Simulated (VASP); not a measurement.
Here is the system:

```yaml
crystal:
  lattice:
    - [1.82314, -3.15777, 0.00000]
    - [1.82314, 3.15777, 0.00000]
    - [0.00000, 0.00000, 5.49657]
  atoms:
    - { symbol: Mn, position: [0.00000, 0.00000, 0.50000], spin: 2.9 }
    - { symbol: Mn, position: [0.00000, 0.00000, 0.03639], spin: 2.9 }
    - { symbol: As, position: [0.33333, 0.66667, 0.25000], spin: -0.1 }
    - { symbol: As, position: [0.66667, 0.33333, 0.75000], spin: -0.1 }
```

Method: PBE GGA, VASP's PBE PAW potentials (set 64) (plane waves; VASP). Numerical set-up: 480 eV cut-off, 10×10×6 Γ-centred mesh, first-order Methfessel-Paxton smearing of 0.10 eV, potentials Mn_pv As.

Q: Predict the cell moment, energy per atom (σ→0), pressure, largest force, band gap (on the k-mesh) with the smallest direct gap where there is one.

A: 
| Property | Result |
|---|---|
| band gap (on the k-mesh) | none (metal, semimetal or under 0.01 eV) |
| cell moment | 5.58 μB |
| energy per atom (σ→0) | -7.026 eV/atom |
| pressure | 1.74 GPa |
| largest force | 0.06902 Ry/bohr |

Q: Give the moment on each site (PAW-sphere projection).

A: 
| site | moment (μB) |
|---|---|
| Mn1 | 2.88 |
| Mn2 | 2.82 |
| As3 | -0.12 |
| As4 | -0.11 |

Total energies compare only between runs with the same potentials, cut-off and functional.

The compound is MnAs in the NiAs type structure. This cell was strained or had an atom moved on purpose.
